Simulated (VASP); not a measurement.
Computed with PBE GGA, VASP's PBE PAW potentials (set 64) (plane waves; VASP).

VASP ran on this input.

**POSCAR**
```
K2S
1
    0.0000000000     3.3904103254     3.3904103254
    3.3904103254     0.0000000000     3.3904103254
    3.3904103254     3.3904103254     0.0000000000
K S
2 1
Direct
  0.2500000000   0.2500000000   0.2500000000
  0.7500000000   0.7500000000   0.7500000000
  0.0000000000   0.0000000000   0.0000000000
```

### KPOINTS
```
Automatic mesh
0
gamma
 6 6 6
0 0 0
```

**INCAR**
```
SIGMA=0.05
ALGO=Normal   ! blocked Davidson
ENCUT=500
LCHARG=.False.
ISIF=3   ! ions, shape and volume
IBRION=2   ! conjugate gradients
EDIFFG=-0.02   ! ionic stop
GGA=PE
SYSTEM=K2S
PSTRESS=200
EDIFF=1E-6
LREAL=.False.   ! projection in real space or not
NELM=100
ISMEAR=0   ! Gaussian
LASPH=.True.   ! aspherical one-centre terms
LWAVE=.False.
PREC=Accurate
NSW=40   ! most ionic steps
```

POTCAR, in this order: K_sv S (PBE.64 set). Program: vasp_std.

Output

### OUTCAR
```
 ion  position               nearest neighbor table
   1  0.250  0.250  0.250-   3 2.94   3 2.94   3 2.94   3 2.94   2 3.39   2 3.39   2 3.39   2 3.39
                             2 3.39   2 3.39
   2  0.750  0.750  0.750-   3 2.94   3 2.94   3 2.94   3 2.94   1 3.39   1 3.39   1 3.39   1 3.39
                             1 3.39   1 3.39
   3  0.000  0.000  0.000-   2 2.94   2 2.94   2 2.94   1 2.94   2 2.94   1 2.94   1 2.94   1 2.94
  LATTYP: Found a face centered cubic cell.
 ALAT       =     6.7808206508
 Subroutine PRICEL returns:
 Original cell was already a primitive cell.
 Subroutine GETGRP returns: Found 48 space group operations
The static configuration has the point symmetry O_h .
The dynamic configuration has the point symmetry O_h .
 Subroutine INISYM returns: Found 48 space group operations
 Subroutine IBZKPT returns following result:
 Found     16 irreducible k-points:

 Following reciprocal coordinates:
            Coordinates               Weight
  0.000000  0.000000  0.000000      1.000000
  0.166667  0.000000  0.000000      8.000000
  0.333333  0.000000  0.000000      8.000000
  0.500000  0.000000  0.000000      4.000000
  0.166667  0.166667  0.000000      6.000000
  0.333333  0.166667  0.000000     24.000000
  0.500000  0.166667  0.000000     24.000000
 -0.333333  0.166667  0.000000     24.000000
 -0.166667  0.166667  0.000000     12.000000
  0.333333  0.333333  0.000000      6.000000
  0.500000  0.333333  0.000000     24.000000
 -0.333333  0.333333  0.000000     12.000000
  0.500000  0.500000  0.000000      3.000000
  0.500000  0.333333  0.166667     24.000000
 -0.333333  0.333333  0.166667     24.000000
 -0.333333  0.500000  0.166667     12.000000
   k-points           NKPTS =     16   k-points in BZ     NKDIM =     16   number of bands    NBANDS=     16
   number of dos      NEDOS =    301   number of ions     NIONS =      3
   total plane-waves  NPLWV =  46656
   dimension x,y,z NGX =    36 NGY =   36 NGZ =   36
   dimension x,y,z NGXF=    72 NGYF=   72 NGZF=   72
   ions per type =               2   1
   PREC   = accura    normal or accurate (medium, high low for compatibility)
   ISTART =      0    job   : 0-new  1-cont  2-samecut
   ICHARG =      2    charge: 1-file 2-atom 10-const
   ISPIN  =      1    spin polarized calculation?
   LNONCOLLINEAR =      F non collinear calculations
   LSORBIT =      F    spin-orbit coupling
   INIWAV =      1    electr: 0-lowe 1-rand  2-diag
   ENCUT  =  500.0 eV  36.75 Ry    6.06 a.u.   8.74  8.74  8.74*2*pi/ulx,y,z
   NELM   =    100;   NELMIN=  2; NELMDL= -5     # of ELM steps
   EDIFF  = 0.1E-05   stopping-criterion for ELM
   LREAL  =      F    real-space projection
   NLSPLINE    = F    spline interpolate recip. space projectors
   LMAXMIX     =    2 max onsite mixed and CHGCAR
   VOSKOWN=      0    Vosko Wilk Nusair interpolation
   EDIFFG = -.2E-01   stopping-criterion for IOM
   NSW    =     40    number of steps for IOM
   NBLOCK =      1;   KBLOCK =     40    inner block; outer block
   IBRION =      2    ionic relax: 0-MD 1-quasi-New 2-CG
   NFREE  =      1    steps in history (QN), initial steepest desc. (CG)
   ISIF   =      3    stress and relaxation
   ISYM   =      2    0-nonsym 1-usesym 2-fastsym
   TEIN   =    0.0    initial temperature
   TEBEG  =    0.0;   TEEND  =   0.0 temperature during run
   SMASS  =  -3.00    Nose mass-parameter (am)
   PSTRESS=  200.0 pullay stress
   NELECT =      24.0000    total number of electrons
   EFERMI =   0.00;   METHOD = LEGACY
   ISMEAR =     0;   SIGMA  =   0.05  broadening in eV -4-tet -1-fermi 0-gaus
   IALGO  =     38    algorithm
   LDIAG  =      T    sub-space diagonalisation (order eigenvalues)
   IMIX   =      4    mixing-type and parameters
     AMIX     =   0.40;   BMIX     =  1.00
     AMIX_MAG =   1.60;   BMIX_MAG =  1.00
     AMIN     =   0.10
...
```

OSZICAR:
```
       N       E                     dE             d eps       ncg     rms          rms(c)
DAV:   1     0.161094204397E+03    0.16109E+03   -0.11400E+04   512   0.130E+03
DAV:   2     0.219129438585E+01   -0.15890E+03   -0.15578E+03   592   0.349E+02
DAV:   3    -0.997138681883E+01   -0.12163E+02   -0.12146E+02   984   0.762E+01
DAV:   4    -0.102200097670E+02   -0.24862E+00   -0.24858E+00   704   0.100E+01
DAV:   5    -0.102316231853E+02   -0.11613E-01   -0.11613E-01   880   0.141E+00    0.767E+00
DAV:   6    -0.885279024083E+01    0.13788E+01   -0.38405E+00   552   0.957E+00    0.684E+00
DAV:   7    -0.876725436035E+01    0.85536E-01   -0.13045E+00   672   0.475E+00    0.504E+00
DAV:   8    -0.879140721405E+01   -0.24153E-01   -0.28385E-01   608   0.298E+00    0.652E-01
DAV:   9    -0.878104129291E+01    0.10366E-01   -0.86862E-02   616   0.127E+00    0.232E-01
DAV:  10    -0.878452373839E+01   -0.34824E-02   -0.72337E-03   544   0.484E-01    0.939E-02
DAV:  11    -0.878503076853E+01   -0.50703E-03   -0.82664E-04   744   0.138E-01    0.414E-02
DAV:  12    -0.878513685061E+01   -0.10608E-03   -0.15986E-04   560   0.654E-02    0.241E-02
DAV:  13    -0.878514465173E+01   -0.78011E-05   -0.81744E-06   688   0.163E-02    0.144E-02
DAV:  14    -0.878514917095E+01   -0.45192E-05   -0.13692E-05   552   0.162E-02    0.232E-03
DAV:  15    -0.878514913037E+01    0.40575E-07   -0.11605E-07   576   0.240E-03
   1 F= 0.94470199E+00 E0= 0.94470199E+00  d E =0.944702E+00
       N       E                     dE             d eps       ncg     rms          rms(c)
DAV:   1    -0.154545815653E+02   -0.66694E+01   -0.22702E+02   672   0.155E+02    0.329E+01
DAV:   2    -0.831027230835E+01    0.71443E+01   -0.15564E+01   592   0.419E+01    0.829E+00
DAV:   3    -0.674475015732E+01    0.15655E+01   -0.49912E+00   904   0.183E+01    0.549E+00
DAV:   4    -0.673977806363E+01    0.49721E-02   -0.55384E-01   896   0.435E+00    0.320E+00
DAV:   5    -0.679701051893E+01   -0.57232E-01   -0.15969E-01   824   0.162E+00    0.961E-01
DAV:   6    -0.680313196395E+01   -0.61214E-02   -0.70124E-03   800   0.491E-01    0.431E-01
DAV:   7    -0.680386225423E+01   -0.73029E-03   -0.34294E-03   976   0.384E-01    0.183E-01
DAV:   8    -0.680391776992E+01   -0.55516E-04   -0.29118E-04   864   0.100E-01    0.559E-02
DAV:   9    -0.680391589941E+01    0.18705E-05   -0.25886E-05   696   0.276E-02    0.218E-02
DAV:  10    -0.680391520149E+01    0.69792E-06   -0.63840E-06   840   0.153E-02
   2 F= 0.81809715E+00 E0= 0.81809715E+00  d E =-.126605E+00
       N       E                     dE             d eps       ncg     rms          rms(c)
DAV:   1    -0.920563052526E+01   -0.24017E+01   -0.38303E+01   576   0.657E+01    0.112E+01
DAV:   2    -0.826717054585E+01    0.93846E+00   -0.37506E+00   752   0.183E+01    0.481E+00
DAV:   3    -0.790302949039E+01    0.36414E+00   -0.66180E-01   856   0.720E+00    0.447E+00
DAV:   4    -0.788150180437E+01    0.21528E-01   -0.16266E-01   880   0.211E+00    0.200E+00
DAV:   5    -0.788575524257E+01   -0.42534E-02   -0.94698E-02   944   0.176E+00    0.615E-01
DAV:   6    -0.788533316746E+01    0.42208E-03   -0.13684E-03   680   0.255E-01    0.403E-01
DAV:   7    -0.788510001438E+01    0.23315E-03   -0.36005E-04   872   0.151E-01    0.163E-01
DAV:   8    -0.788508902446E+01    0.10990E-04   -0.15341E-04   880   0.605E-02    0.223E-02
DAV:   9    -0.788508932381E+01   -0.29934E-06   -0.26477E-06   608   0.117E-02
   3 F= 0.59843035E+00 E0= 0.59843035E+00  d E =-.346272E+00
```

### OUTCAR
```
------------------------ aborting loop because EDIFF is reached ----------------------------------------
  FORCE on cell =-STRESS in cart. coord.  units (eV):
  Direction    XX          YY          ZZ          XY          YZ          ZX
  --------------------------------------------------------------------------------------
  Total        8.4288302      8.4288302      8.4288302      0.0000000     -0.0000000     -0.0000000
  in kB      198.7106895    198.7106895    198.7106895      0.0000000     -0.0000000     -0.0000000
  external PRESSURE =      -1.2893105 kB  Pullay stress =     200.0000000 kB
  volume of cell :       67.96
      direct lattice vectors                 reciprocal lattice vectors
     0.000000000  3.238984632  3.238984632    -0.154369365  0.154369365  0.154369365
     3.238984632 -0.000000000  3.238984632     0.154369365 -0.154369365  0.154369365
     3.238984632  3.238984632  0.000000000     0.154369365  0.154369365 -0.154369365
  FREE ENERGIE OF THE ION-ELECTRON SYSTEM (eV)
  ---------------------------------------------------
  free  energy   TOTEN  =        -7.8850893238 eV

  energy  without entropy=       -7.8850893238  energy(sigma->0) =       -7.88508932
  enthalpy is  TOTEN    =         0.5984303463 eV   P V=        8.4835196701

 reached required accuracy - stopping structural energy minimisation
```
(Selected blocks of OUTCAR.)

File CONTCAR:
```
K2S
   1.00000000000000
     0.0000000000000000    3.2389846318841728    3.2389846318841728
     3.2389846318841728   -0.0000000000000000    3.2389846318841728
     3.2389846318841728    3.2389846318841728    0.0000000000000000
  K               S
     2     1
Direct
     0.2500000000000000    0.2500000000000000    0.2500000000000000
     0.7500000000000000    0.7500000000000000    0.7500000000000000
     0.0000000000000000    0.0000000000000000    0.0000000000000000
```

Energy and stress use the plane-wave basis of the starting cell.

The compound is K2S in the antifluorite structure. This run relaxes it under an external pressure of 20 GPa. Symmetry was kept, so distortions that lower it aren't found.
